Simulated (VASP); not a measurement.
Calculation: PBEsol GGA, VASP's PBE PAW potentials (set 64) (plane waves; VASP 6.6.1).

A VASP calculation is set up with these files.

### KPOINTS
```
k-points along high-symmetry lines
10
Line-mode
Reciprocal
  0.000000   0.000000   0.000000 ! GAMMA
  0.500000   0.000000   0.000000 ! M

  0.500000   0.000000   0.000000 ! M
  0.333333   0.333333   0.000000 ! K

  0.333333   0.333333   0.000000 ! K
  0.000000   0.000000   0.000000 ! GAMMA

  0.000000   0.000000   0.000000 ! GAMMA
  0.000000   0.000000   0.500000 ! A

  0.000000   0.000000   0.500000 ! A
  0.500000   0.000000   0.500000 ! L

  0.500000   0.000000   0.500000 ! L
  0.333333   0.333333   0.500000 ! H

  0.333333   0.333333   0.500000 ! H
  0.000000   0.000000   0.500000 ! A

  0.500000   0.000000   0.500000 ! L
  0.500000   0.000000   0.000000 ! M

  0.333333   0.333333   0.500000 ! H
  0.333333   0.333333   0.000000 ! K
```

INCAR:
```
SYSTEM = SnS2
PREC = Accurate
ENCUT = 400
EDIFF = 1E-7
NELM = 100
ALGO = Normal
LREAL = .FALSE.
LASPH = .TRUE.
ISMEAR = 0
SIGMA = 0.05
GGA = PS
LMAXMIX = 4
LWAVE = .FALSE.
LCHARG = .FALSE.
LORBIT = 11
ICHARG = 11
```

File POSCAR:
```
SnS2
1
    3.6495084759     0.0000000000     0.0000000000
   -1.8247542380     3.1605665813     0.0000000000
    0.0000000000     0.0000000000    12.0728592004
Sn S
2 4
Direct
  0.3333330000   0.6666670000   0.6250193477
  0.6666670000   0.3333330000   0.1250193477
  0.6666670000   0.3333330000   0.7471690451
  0.3333330000   0.6666670000   0.2471690451
  0.0000000000   0.0000000000   0.0028116071
  0.0000000000   0.0000000000   0.5028116071
```

POTCAR, in this order: Sn_d S (PBE.64 set). Program: vasp_std. Read from the step before: CHGCAR.

Output

OUTCAR:
```
 ion  position               nearest neighbor table
   1  0.333  0.667  0.625-   3 2.57   3 2.57   3 2.57   6 2.57   6 2.57   6 2.57
   2  0.667  0.333  0.125-   4 2.57   4 2.57   4 2.57   5 2.57   5 2.57   5 2.57
   3  0.667  0.333  0.747-   1 2.57   1 2.57   1 2.57
   4  0.333  0.667  0.247-   2 2.57   2 2.57   2 2.57
   5  0.000  0.000  0.003-   2 2.57   2 2.57   2 2.57
   6  0.000  0.000  0.503-   1 2.57   1 2.57   1 2.57
  LATTYP: Found a hexagonal cell.
 ALAT       =     3.6495084759
 C/A-ratio  =     3.3080781371
 Subroutine PRICEL returns:
 Original cell was already a primitive cell.
 Subroutine GETGRP returns: Found 12 space group operations
The static configuration has the point symmetry C_3v.
 The point group associated with its full space group is C_6v.
The dynamic configuration has the point symmetry C_3v.
 Subroutine INISYM returns: Found 12 space group operations
   k-points           NKPTS =     90   k-points in BZ     NKDIM =     90   number of bands    NBANDS=     31
   number of dos      NEDOS =    301   number of ions     NIONS =      6
   total plane-waves  NPLWV =  46080
   dimension x,y,z NGX =    24 NGY =   24 NGZ =   80
   dimension x,y,z NGXF=    48 NGYF=   48 NGZF=  160
   ions per type =               2   4
   PREC   = accura    normal or accurate (medium, high low for compatibility)
   ISTART =      0    job   : 0-new  1-cont  2-samecut
   ICHARG =     11    charge: 1-file 2-atom 10-const
   ISPIN  =      1    spin polarized calculation?
   LNONCOLLINEAR =      F non collinear calculations
   LSORBIT =      F    spin-orbit coupling
   INIWAV =      1    electr: 0-lowe 1-rand  2-diag
   ENCUT  =  400.0 eV  29.40 Ry    5.42 a.u.   5.95  5.95 19.69*2*pi/ulx,y,z
   NELM   =    100;   NELMIN=  2; NELMDL= -5     # of ELM steps
   EDIFF  = 0.1E-06   stopping-criterion for ELM
   LREAL  =      F    real-space projection
   NLSPLINE    = F    spline interpolate recip. space projectors
   LMAXMIX     =    4 max onsite mixed and CHGCAR
   VOSKOWN=      0    Vosko Wilk Nusair interpolation
   EDIFFG = 0.1E-05   stopping-criterion for IOM
   NSW    =      0    number of steps for IOM
   NBLOCK =      1;   KBLOCK =      1    inner block; outer block
   IBRION =     -1    ionic relax: 0-MD 1-quasi-New 2-CG
   NFREE  =      0    steps in history (QN), initial steepest desc. (CG)
   ISIF   =      2    stress and relaxation
   ISYM   =      2    0-nonsym 1-usesym 2-fastsym
   TEIN   =    0.0    initial temperature
   TEBEG  =    0.0;   TEEND  =   0.0 temperature during run
   SMASS  =  -3.00    Nose mass-parameter (am)
   PSTRESS=    0.0 pullay stress
   NELECT =      52.0000    total number of electrons
   EFERMI =   0.00;   METHOD = LEGACY
   ISMEAR =     0;   SIGMA  =   0.05  broadening in eV -4-tet -1-fermi 0-gaus
   IALGO  =     38    algorithm
   LDIAG  =      T    sub-space diagonalisation (order eigenvalues)
   IMIX   =      4    mixing-type and parameters
     AMIX     =   0.40;   BMIX     =  1.00
     AMIX_MAG =   1.60;   BMIX_MAG =  1.00
     AMIN     =   0.10
   GGA     = PS    functional components
   VOSKOWN =     0    Vosko Wilk Nusair interpolation
   LHFCALC =     F    Hartree Fock is set to
   LHFONE  =     F    Hartree Fock one center treatment
   AEXX    =    0.0000 exact exchange contribution
   IVDW    =     0    specifies the selected vdW correction
   LEPSILON=     F    determine dielectric tensor
   LRPA    =     F    only Hartree local field effects (RPA)
  energy-cutoff  :      400.00
  volume of cell :      139.25
      direct lattice vectors                 reciprocal lattice vectors
     3.649508476  0.000000000  0.000000000     0.274009502  0.158199483  0.000000000
    -1.824754238  3.160566581  0.000000000     0.000000000  0.316398967  0.000000000
     0.000000000  0.000000000 12.072859200     0.000000000  0.000000000  0.082830420
 k-point     1 :   0.0000 0.0000 0.0000  plane waves:    2517
 k-point     2 :   0.0556 0.0000 0.0000  plane waves:    2501
 k-point     3 :   0.1111 0.0000 0.0000  plane waves:    2501
 k-point     4 :   0.1667 0.0000 0.0000  plane waves:    2508
...
```

### OSZICAR
```
       N       E                     dE             d eps       ncg     rms          rms(c)
DAV:   1     0.476307489126E+03    0.47631E+03   -0.21344E+04  5763   0.175E+03
DAV:   2     0.448811571782E+02   -0.43143E+03   -0.42179E+03  5863   0.487E+02
DAV:   3    -0.230766461490E+02   -0.67958E+02   -0.66353E+02  6857   0.168E+02
DAV:   4    -0.264638982641E+02   -0.33873E+01   -0.33634E+01  6769   0.406E+01
DAV:   5    -0.265764827860E+02   -0.11258E+00   -0.11251E+00  7777   0.742E+00
DAV:   6    -0.265791847622E+02   -0.27020E-02   -0.27016E-02  7407   0.103E+00
DAV:   7    -0.265793151425E+02   -0.13038E-03   -0.13038E-03  8347   0.197E-01
DAV:   8    -0.265793167428E+02   -0.16003E-05   -0.16002E-05  7407   0.200E-02
DAV:   9    -0.265793167977E+02   -0.54851E-07   -0.54702E-07  6014   0.371E-03
   1 F= -.26579317E+02 E0= -.26579317E+02  d E =-.892027E-11
```

**OUTCAR**
```
 val. band max:        4.2445804400   @ k =   0.1111   0.1111   0.0000

 cond. band min:       5.4945031847   @ k =   0.5000   0.0000   0.0000



 k-point     1 :       0.0000    0.0000    0.0000
  band No.  band energies     occupation
      1     -16.5053      2.00000
      2     -16.5053      2.00000
      3     -16.5053      2.00000
      4     -16.5053      2.00000
      5     -16.4619      2.00000
      6     -16.4618      2.00000
      7     -16.4338      2.00000
      8     -16.4338      2.00000
      9     -16.4338      2.00000
     10     -16.4338      2.00000
     11      -9.4388      2.00000
     12      -9.3054      2.00000
     13      -7.7141      2.00000
     14      -7.4212      2.00000
     15      -1.2733      2.00000
     16      -0.3733      2.00000
     17       2.4740      2.00000
     18       3.6303      2.00000
     19       3.6304      2.00000
     20       3.7189      2.00000
     21       3.7189      2.00000
     22       4.0170      2.00000
     23       4.0170      2.00000
     24       4.1212      2.00000
     25       4.1212      2.00000
     26       4.1901      2.00000
     27       6.1982      0.00000
     28       7.3136      0.00000
     29       7.8642      0.00000
     30       7.9700      0.00000
     31       9.5404      0.00000

 k-point     2 :       0.0556    0.0000    0.0000
  band No.  band energies     occupation
      1     -16.5072      2.00000
      2     -16.5072      2.00000
      3     -16.5033      2.00000
      4     -16.5033      2.00000
      5     -16.4604      2.00000
      6     -16.4603      2.00000
      7     -16.4352      2.00000
      8     -16.4352      2.00000
      9     -16.4337      2.00000
     10     -16.4337      2.00000
     11      -9.4038      2.00000
     12      -9.2706      2.00000
     13      -7.6868      2.00000
     14      -7.3959      2.00000
     15      -1.2634      2.00000
     16      -0.3997      2.00000
     17       2.4896      2.00000
     18       3.3633      2.00000
...
```

The density is held fixed in this step, so its total energy and stress have no physical meaning. Without a dispersion term in the relaxation, distances and binding between the weakly bound layers, chains or molecules are unreliable, and so is what depends on them. Unless said otherwise, spin-orbit coupling is left out, though it shifts the bands of the heavy elements here.

The structure comes from a computed database's SnS2 entry (P6_3mc); how it stands against other phases isn't given here. It was relaxed first.
